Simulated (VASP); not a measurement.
All values below come from PBE GGA, VASP's PBE PAW potentials (set 64) (plane waves; VASP 6.6.1).

Input for VASP

KPOINTS:
```
Automatic mesh
0
Gamma
  1 1 1
0 0 0
```

INCAR:
```
SYSTEM = C31OSi31
PREC = Normal; ENCUT = 400; LREAL = Auto
LASPH = .True.; ISYM = 0; NELECT = 255.0
EDIFF = 1E-6; NELM = 100; NELMIN = 4
ALGO = Fast
ISMEAR = 0; SIGMA = 0.05
GGA = PE
ISPIN = 2; MAGMOM = 63*0.0476; NUPDOWN = 3
LWAVE = .True.; LCHARG = .False.; LORBIT = 11
LHYPERFINE = .True.
```

### POSCAR
```
C31OSi31
1
    8.7583314357     0.0000000000     0.0000000000
    0.0000000000     8.7583314357     0.0000000000
    0.0000000000     0.0000000000     8.7583314357
Si C O
31 31 1
Direct
  0.4986503080   0.0007588972   0.0004770867
  0.7475049883   0.2485969533   0.0013545680
  0.7475132126   0.0016218734   0.2483522552
  0.9988881304   0.0001181304   0.9998728251
  0.2509734387   0.2483552836   0.0005465909
  0.4988581015   0.4971271884   0.0014673643
  0.7505690441   0.7491829636   0.0008129541
  0.2510522533   0.0007709750   0.2481467670
  0.7550873548   0.5047849566   0.2482997477
  0.4989413027   0.0017407121   0.4968745630
  0.7550964982   0.2485070329   0.5045827072
  0.7505846812   0.0010186859   0.7489677685
  0.9994662147   0.5002540880   0.0007647925
  0.2504155830   0.7485635148   0.9998876632
  0.0005459016   0.2490388169   0.2488097613
  0.2518918910   0.4972305802   0.2483607349
  0.4993386747   0.7502738613   0.2488525241
  0.9995266049   0.0010162296   0.5000683334
  0.2519656418   0.2486552634   0.4968574685
  0.4987554194   0.5049040151   0.5046187945
  0.7509129705   0.7505062883   0.5003891963
  0.2504544720   0.0001955630   0.7482647843
  0.4993642360   0.2491218416   0.7500428478
  0.7508964947   0.5006369387   0.7502741614
  0.9995489275   0.7493006104   0.2487665307
  0.0007307719   0.5006385303   0.5004202250
  0.2512723839   0.7492495273   0.5000952371
  0.9995936203   0.2489634081   0.7490388911
  0.2512650241   0.5002894861   0.7490022780
  0.4992619692   0.7493500325   0.7490853720
  0.9997250374   0.7495136166   0.7492920167
  0.6341235526   0.1130317790   0.1128120564
  0.8724024545   0.3740370781   0.1274231949
  0.8724281050   0.1276294241   0.3738106868
  0.1240585227   0.1240322161   0.1238474103
  0.3633429011   0.3837067883   0.1129669782
  0.6242932079   0.6221108695   0.1274339311
  0.8752681932   0.8740613260   0.1250088697
  0.3634872359   0.1132467990   0.3834267944
  0.8752444003   0.6249490634   0.3757242012
  0.6243321479   0.1276602256   0.6219276030
  0.8752368578   0.3759501533   0.6247420721
  0.8752582841   0.1252527939   0.8738274936
  0.1243398260   0.6249287114   0.1250265793
  0.3743512983   0.8737768619   0.1238340692
  0.1249947563   0.3752739193   0.3749920036
  0.3778572131   0.6221804871   0.3738332842
  0.6255384409   0.8747434675   0.3749740299
  0.1244326248   0.1253307085   0.6246115416
  0.3779116550   0.3741141453   0.6219111404
  0.6261908304   0.6250098073   0.6247408586
  0.8750830920   0.8754075510   0.6245203909
  0.3743645141   0.1241114926   0.8735363839
  0.6255050724   0.3752637988   0.8745044877
  0.8750669537   0.6247686691   0.8751764097
  0.1237065677   0.8734161086   0.3741896961
  0.1256577516   0.6248036156   0.6245733032
  0.3755865681   0.8741540392   0.6246670618
  0.1236969724   0.3744070144   0.8731903873
  0.3755737177   0.6249205479   0.8738976943
  0.6247238789   0.8733793365   0.8731864716
  0.1249162218   0.8745767707   0.8742738027
  0.6452560294   0.3950445665   0.3948323015
```

POTCAR, in this order: Si C O (PBE.64 set). Program: vasp_gam. Read from the step before: WAVECAR.

What VASP printed:

OUTCAR:
```
 ion  position               nearest neighbor table
   1  0.499  0.001  0.000-  32 1.83  53 1.89  45 1.89  61 1.93   8 3.07   5 3.07   2 3.08   3 3.08
                            23 3.09  17 3.09  22 3.10  14 3.10  30 3.11  12 3.12   7 3.12
   2  0.748  0.249  0.001-  32 1.83  54 1.90  33 1.90  43 1.91   3 3.06   1 3.08   6 3.08  23 3.09
                             4 3.10  12 3.10  15 3.10  24 3.12   9 3.12  13 3.12  28 3.12
   3  0.748  0.002  0.248-  32 1.83  48 1.90  34 1.90  38 1.91   2 3.06   1 3.08  10 3.08  17 3.09
                             4 3.10   7 3.10  15 3.10  21 3.12  11 3.12  18 3.12  25 3.12
   4  0.999  0.000  1.000-  35 1.89  43 1.90  38 1.90  62 1.91  15 3.08  12 3.09   7 3.09  28 3.09
                            25 3.09   3 3.10   2 3.10   5 3.10   8 3.10  31 3.10  14 3.12  22 3.12
   5  0.251  0.248  0.001-  36 1.83  35 1.89  53 1.89  59 1.92   8 3.07   1 3.07   6 3.08  16 3.08
                            15 3.09  23 3.09   4 3.10  22 3.10  28 3.11  13 3.12  29 3.12
   6  0.499  0.497  0.001-  36 1.83  54 1.90  37 1.90  60 1.91  16 3.06   5 3.08   2 3.08  23 3.09
                            14 3.10  29 3.10  17 3.10  24 3.12   9 3.12   7 3.12  30 3.13
   7  0.751  0.749  0.001-  38 1.89  55 1.89  61 1.91  37 1.92   9 3.05  25 3.08  13 3.08  24 3.09
                             4 3.09  17 3.09   3 3.10  31 3.10  30 3.12   1 3.12  12 3.12   6 3.12
   8  0.251  0.001  0.248-  39 1.83  35 1.89  45 1.89  56 1.93   5 3.07   1 3.07  19 3.08  10 3.08
                            15 3.09  17 3.09   4 3.10  14 3.10  25 3.11  18 3.12  27 3.12
   9  0.755  0.505  0.248-  40 1.86  33 1.87  37 1.87  63 1.87  25 3.03   7 3.05  13 3.05  26 3.08
                            21 3.08  15 3.10  17 3.10   6 3.12   2 3.12
  10  0.499  0.002  0.497-  39 1.83  48 1.90  41 1.90  58 1.92  19 3.06   8 3.08   3 3.08  17 3.09
                            22 3.10  27 3.10  23 3.10  11 3.12  21 3.12  12 3.12  30 3.13
  11  0.755  0.249  0.505-  42 1.86  41 1.87  34 1.87  63 1.87  28 3.03  12 3.05  18 3.05  26 3.08
                            24 3.08  23 3.10  15 3.10  10 3.12   3 3.12
  12  0.751  0.001  0.749-  43 1.89  52 1.89  61 1.91  41 1.92  11 3.05  28 3.08  18 3.08  21 3.09
                             4 3.09  23 3.09   2 3.10  31 3.10  30 3.12   1 3.12   7 3.12  10 3.12
  13  0.999  0.500  0.001-  44 1.89  55 1.89  59 1.91  33 1.92   9 3.05  25 3.08   7 3.08  24 3.09
                            14 3.09  15 3.09  16 3.10  31 3.10  28 3.12   5 3.12  29 3.12   2 3.12
  14  0.250  0.749  1.000-  45 1.89  60 1.90  44 1.90  62 1.91  17 3.08  29 3.09  13 3.09  30 3.09
                            25 3.09  16 3.10   6 3.10   1 3.10   8 3.10  31 3.10   4 3.12  22 3.12
  15  0.001  0.249  0.249-  35 1.89  34 1.89  33 1.89  46 1.91   4 3.08   5 3.09   8 3.09  13 3.09
                            18 3.09  19 3.09  16 3.09   3 3.10   2 3.10   9 3.10  11 3.10  26 3.12
  16  0.252  0.497  0.248-  36 1.83  46 1.90  47 1.90  44 1.91   6 3.06   5 3.08  19 3.08  15 3.09
                            14 3.10  13 3.10  17 3.10  26 3.12  20 3.12  27 3.12  25 3.12
  17  0.499  0.750  0.249-  45 1.89  37 1.89  47 1.89  48 1.91  14 3.08   8 3.09   1 3.09   7 3.09
                            27 3.09  10 3.09   3 3.09  16 3.10   6 3.10  20 3.10   9 3.10  21 3.12
  18  1.000  0.001  0.500-  49 1.89  52 1.89  56 1.91  34 1.92  11 3.05  28 3.08  12 3.08  21 3.09
                            22 3.09  15 3.09  19 3.10  31 3.10  25 3.12   8 3.12  27 3.12   3 3.12
  19  0.252  0.249  0.497-  39 1.83  46 1.90  50 1.90  49 1.91  10 3.06   8 3.08  16 3.08  15 3.09
                            22 3.10  18 3.10  23 3.10  26 3.12  20 3.12  29 3.12  28 3.12
  20  0.499  0.505  0.505-  51 1.86  50 1.87  47 1.87  63 1.87  30 3.03  27 3.05  29 3.05  21 3.08
                            24 3.08  17 3.10  23 3.10  19 3.12  16 3.12
  21  0.751  0.751  0.500-  52 1.89  40 1.89  51 1.89  48 1.90  31 3.08  20 3.08   9 3.08  12 3.09
                            18 3.09  26 3.09  24 3.10  25 3.10  30 3.10  17 3.12   3 3.12  10 3.12
  22  0.250  0.000  0.748-  53 1.89  58 1.90  49 1.90  62 1.91  23 3.08  27 3.09  18 3.09  28 3.09
                            30 3.09  19 3.10  10 3.10   1 3.10   5 3.10  31 3.11   4 3.12  14 3.12
  23  0.499  0.249  0.750-  53 1.89  41 1.89  50 1.89  54 1.91  22 3.08   1 3.09   5 3.09  29 3.09
                            12 3.09   6 3.09   2 3.09  10 3.10  19 3.10  11 3.10  20 3.10  24 3.12
  24  0.751  0.501  0.750-  55 1.89  42 1.89  51 1.89  54 1.90  31 3.08  20 3.08  11 3.08  13 3.09
                             7 3.09  26 3.09  21 3.10  30 3.10  28 3.10  23 3.12   2 3.12   6 3.12
  25  1.000  0.749  0.249-  38 1.89  44 1.89  56 1.89  40 1.90   9 3.03   7 3.08  13 3.08   4 3.09
                            14 3.09  21 3.10  26 3.10   8 3.11  18 3.12  27 3.12   3 3.12  16 3.12
  26  0.001  0.501  0.500-  57 1.89  40 1.89  42 1.89  46 1.90  31 3.08   9 3.08  11 3.08  29 3.09
                            27 3.09  21 3.09  24 3.09  28 3.10  25 3.10  15 3.12  19 3.12  16 3.12
  27  0.251  0.749  0.500-  58 1.89  57 1.89  56 1.91  47 1.92  20 3.05  30 3.08  29 3.08  22 3.09
                            26 3.09  17 3.09  10 3.10  31 3.10  25 3.12   8 3.12  18 3.12  16 3.12
  28  1.000  0.249  0.749-  43 1.89  49 1.89  59 1.89  42 1.90  11 3.03  18 3.08  12 3.08  22 3.09
                             4 3.09  26 3.10  24 3.10   5 3.11  29 3.12  13 3.12   2 3.12  19 3.12
  29  0.251  0.500  0.749-  60 1.89  57 1.89  59 1.91  50 1.92  20 3.05  30 3.08  27 3.08  26 3.09
                            14 3.09  23 3.09   6 3.10  31 3.10  28 3.12   5 3.12  13 3.12  19 3.12
  30  0.499  0.749  0.749-  58 1.89  60 1.89  61 1.89  51 1.90  20 3.03  27 3.08  29 3.08  14 3.09
                            22 3.09  21 3.10  24 3.10   1 3.11  12 3.12   7 3.12  10 3.13   6 3.13
  31  1.000  0.750  0.749-  62 1.90  55 1.90  52 1.90  57 1.90  24 3.08  21 3.08  26 3.08  12 3.10
                             7 3.10  18 3.10  13 3.10  27 3.10  29 3.10   4 3.10  14 3.10  22 3.11
  32  0.634  0.113  0.113-   1 1.83   3 1.83   2 1.83
  33  0.872  0.374  0.127-   9 1.87  15 1.89   2 1.90  13 1.92
  34  0.872  0.128  0.374-  11 1.87  15 1.89   3 1.90  18 1.92
  35  0.124  0.124  0.124-   4 1.89  15 1.89   5 1.89   8 1.89
  36  0.363  0.384  0.113-   5 1.83  16 1.83   6 1.83
  37  0.624  0.622  0.127-   9 1.87  17 1.89   6 1.90   7 1.92
  38  0.875  0.874  0.125-  25 1.89   7 1.89   4 1.90   3 1.91
  39  0.363  0.113  0.383-   8 1.83  19 1.83  10 1.83
  40  0.875  0.625  0.376-   9 1.86  26 1.89  21 1.89  25 1.90
  41  0.624  0.128  0.622-  11 1.87  23 1.89  10 1.90  12 1.92
  42  0.875  0.376  0.625-  11 1.86  26 1.89  24 1.89  28 1.90
  43  0.875  0.125  0.874-  28 1.89  12 1.89   4 1.90   2 1.91
...
```

**OSZICAR**
```
       N       E                     dE             d eps       ncg     rms          rms(c)
DAV:   1    -0.457966534682E+03   -0.45797E+03   -0.16341E-05   792   0.147E-02    0.364E-03
RMM:   2    -0.457966534023E+03    0.65920E-06   -0.58542E-06   654   0.601E-03    0.215E-03
RMM:   3    -0.457966533862E+03    0.16121E-06   -0.27404E-06   556   0.298E-03    0.107E-03
RMM:   4    -0.457966533898E+03   -0.36467E-07   -0.51428E-07   467   0.150E-03
   1 F= -.45796653E+03 E0= -.45796653E+03  d E =-.382001E-08  mag=     3.0000
```

File OUTCAR:
```
------------------------ aborting loop because EDIFF is reached ----------------------------------------
  FORCE on cell =-STRESS in cart. coord.  units (eV):
  Direction    XX          YY          ZZ          XY          YZ          ZX
  --------------------------------------------------------------------------------------
  Total        5.5343748      5.5040150      5.4797329      3.2729450      3.3046399      3.2970279
  in kB       13.1982097     13.1258084     13.0679013      7.8052201      7.8808053      7.8626524
  external PRESSURE =      13.1306398 kB  Pullay stress =       0.0000000 kB
  volume of cell :      671.84
      direct lattice vectors                 reciprocal lattice vectors
     8.758331436  0.000000000  0.000000000     0.114176999  0.000000000  0.000000000
     0.000000000  8.758331436  0.000000000     0.000000000  0.114176999  0.000000000
     0.000000000  0.000000000  8.758331436     0.000000000  0.000000000  0.114176999
 POSITION                                       TOTAL-FORCE (eV/Angst)
 -----------------------------------------------------------------------------------
      4.36734      0.00665      0.00418        -0.009506     -0.004508      0.002814
      6.54690      2.17729      0.01186        -0.009570      0.009268      0.007260
      6.54697      0.01420      2.17515        -0.008618     -0.000385      0.009637
      8.74859      0.00103      8.75722        -0.007699     -0.000398      0.003196
      2.19811      2.17518      0.00479         0.007365     -0.007590     -0.003243
      4.36916      4.35400      0.01285         0.004082     -0.003382      0.002340
      6.57373      6.56159      0.00712        -0.008243      0.000910      0.008069
      2.19880      0.00675      2.17335         0.002113     -0.000905     -0.008037
      6.61331      4.42107      2.17469        -0.001182      0.004529      0.003461
      4.36989      0.01525      4.35179         0.003306     -0.003997     -0.003890
      6.61339      2.17651      4.41930         0.003011      0.003376      0.002937
      6.57387      0.00892      6.55971        -0.009453      0.009028     -0.001985
      8.75366      4.38139      0.00670         0.006478     -0.003724      0.014077
      2.19322      6.55617      8.75735         0.006385     -0.015160      0.006399
      0.00478      2.18116      2.17916         0.000113      0.004083      0.005319
      2.20615      4.35491      2.17523        -0.001625     -0.009108      0.014721
      4.37337      6.57115      2.17953        -0.002571     -0.002832      0.000511
      8.75419      0.00890      4.37976         0.000374      0.008907     -0.011115
      2.20680      2.17781      4.35164         0.003603      0.013473      0.000188
      4.36827      4.42212      4.41962        -0.001948     -0.000270      0.000490
      6.57674      6.57318      4.38257        -0.010484     -0.007661     -0.004044
      2.19356      0.00171      6.55355         0.005302      0.000602     -0.011208
      4.37360      2.18189      6.56912        -0.001067      0.004220     -0.005609
      6.57660      4.38474      6.57115        -0.008862     -0.002827     -0.007627
      8.75438      6.56262      2.17878         0.004520     -0.009558      0.000181
      0.00640      4.38476      4.38285         0.001366     -0.006341     -0.007271
      2.20073      6.56218      4.38000         0.012843     -0.002690     -0.009656
      8.75477      2.18050      6.56033        -0.000193      0.004495     -0.006207
      2.20066      4.38170      6.56001         0.014940     -0.000975     -0.000187
      4.37270      6.56306      6.56074        -0.002059     -0.009784     -0.002941
      8.75592      6.56449      6.56255         0.003093     -0.007346     -0.008476
      5.55386      0.98997      0.98805        -0.017843      0.012510      0.004624
      7.64079      3.27594      1.11601         0.001193     -0.005941     -0.000856
      7.64101      1.11782      3.27396        -0.000037      0.003652     -0.001992
      1.08655      1.08632      1.08470        -0.008143      0.001229     -0.002283
      3.18228      3.36063      0.98940         0.010490     -0.012142     -0.002753
      5.46777      5.44865      1.11611         0.002159     -0.000332      0.004744
      7.66589      7.65532      1.09487        -0.003486      0.003919      0.004199
      3.18354      0.99185      3.35818         0.002310     -0.003501     -0.015047
      7.66568      5.47351      3.29072         0.002367      0.007133     -0.001993
      5.46811      1.11809      5.44705         0.001693      0.003552     -0.000206
      7.66561      3.29270      5.47170         0.003351     -0.003361      0.005317
      7.66580      1.09701      7.65327         0.001679      0.003649      0.004190
      1.08901      5.47333      1.09502        -0.002356      0.005027      0.000547
      3.27869      7.65283      1.08458        -0.001867     -0.002170     -0.002728
      1.09475      3.28677      3.28430        -0.000065     -0.009038     -0.008494
      3.30940      5.44926      3.27416         0.006553      0.004163     -0.004073
      5.47867      7.66129      3.28415        -0.000023      0.001145     -0.004517
      1.08982      1.09769      5.47055        -0.004056      0.000165      0.005600
      3.30988      3.27662      5.44690         0.001221     -0.006619      0.002748
      5.48439      5.47404      5.47169         0.004147      0.005166      0.007048
      7.66427      7.66711      5.46976        -0.001016      0.012211      0.002987
      3.27881      1.08701      7.65072        -0.004848     -0.000193     -0.005507
      5.47838      3.28668      7.65920         0.000669     -0.008559      0.002134
      7.66413      5.47193      7.66509        -0.000558     -0.000079      0.009081
      1.08346      7.64967      3.27728        -0.003716      0.000103      0.000830
      1.10055      5.47224      5.47022         0.007722      0.001064      0.000604
      3.28951      7.65613      5.47104         0.004720      0.003003      0.000810
      1.08338      3.27918      7.64769        -0.005688     -0.002340     -0.003920
      3.28940      5.47326      7.65389        -0.000869      0.002853     -0.000564
      5.47154      7.64935      7.64766         0.000175      0.007161     -0.001078
      1.09406      7.65983      7.65718        -0.001405      0.007436      0.006026
      5.65137      3.45993      3.45807         0.009712      0.005681      0.004418
 -----------------------------------------------------------------------------------
    total drift:                                0.009656     -0.058064     -0.094012
  FREE ENERGIE OF THE ION-ELECTRON SYSTEM (eV)
  ---------------------------------------------------
  free  energy   TOTEN  =      -457.9665338984 eV

  energy  without entropy=     -457.9665338946  energy(sigma->0) =     -457.96653390

 total charge

# of ion       s       p       d       tot
------------------------------------------
    1        0.700   0.977   0.000   1.676
    2        0.700   0.974   0.000   1.674
    3        0.700   0.974   0.000   1.674
    4        0.699   0.966   0.000   1.665
    5        0.700   0.977   0.000   1.676
    6        0.700   0.974   0.000   1.674
    7        0.698   0.957   0.000   1.655
    8        0.700   0.977   0.000   1.676
    9        0.702   0.920   0.000   1.622
   10        0.700   0.974   0.000   1.674
   11        0.702   0.920   0.000   1.622
   12        0.698   0.957   0.000   1.655
   13        0.698   0.957   0.000   1.655
   14        0.699   0.966   0.000   1.665
   15        0.698   0.969   0.000   1.667
   16        0.700   0.974   0.000   1.674
   17        0.698   0.969   0.000   1.667
   18        0.698   0.957   0.000   1.655
   19        0.700   0.974   0.000   1.674
   20        0.702   0.921   0.000   1.623
   21        0.699   0.970   0.000   1.669
...
```
(Selected blocks of OUTCAR.)

File OUTCAR:
```
 val. band max:        8.7656746659   @ k =   0.0000   0.0000   0.0000

 cond. band min:       9.0167362650   @ k =   0.0000   0.0000   0.0000


 Fermi energy:         8.9645913200

 spin component 1

 k-point     1 :       0.0000    0.0000    0.0000
  band No.  band energies     occupation
      1     -12.6322      1.00000
      2      -7.5699      1.00000
      3      -6.2012      1.00000
      4      -6.2011      1.00000
      5      -6.0548      1.00000
      6      -6.0543      1.00000
      7      -5.9939      1.00000
      8      -5.6813      1.00000
      9      -4.8578      1.00000
     10      -4.8570      1.00000
     11      -4.7655      1.00000
     12      -4.7654      1.00000
     13      -4.7296      1.00000
     14      -4.6990      1.00000
     15      -4.6747      1.00000
     16      -4.6740      1.00000
     17      -4.5625      1.00000
     18      -4.5615      1.00000
     19      -4.3925      1.00000
     20      -4.2341      1.00000
     21      -4.1405      1.00000
     22      -4.1399      1.00000
     23      -3.8950      1.00000
     24      -2.9746      1.00000
     25      -2.7760      1.00000
     26      -2.7749      1.00000
     27      -2.5639      1.00000
     28      -2.5477      1.00000
     29      -2.4814      1.00000
     30      -2.4809      1.00000
     31      -2.3356      1.00000
     32      -2.3353      1.00000
     33      -0.9837      1.00000
     34      -0.9834      1.00000
     35      -0.9016      1.00000
     36      -0.7538      1.00000
     37      -0.3466      1.00000
     38      -0.3463      1.00000
     39       0.0151      1.00000
     40       0.2578      1.00000
     41       0.2583      1.00000
     42       0.6079      1.00000
     43       0.6082      1.00000
     44       0.6485      1.00000
     45       0.9751      1.00000
     46       1.1676      1.00000
     47       1.1679      1.00000
     48       1.5516      1.00000
     49       1.6036      1.00000
...
```

At this cut-off the stress carries a Pulay error, which pulls relaxed volumes low. The cell is charged, with a uniform compensating background.  The supercell is sampled at Γ alone, which is coarse: total energies, pressure and levels can be off, energies of defects by several tenths of an eV.

The cell is a supercell with a defect, built from SiC (zinc blende): O_C-vac_Si, charge -1. NUPDOWN holds its total moment at 3 μB, a high-spin quartet. The doublet isn't tried here, so this needn't be the ground state.
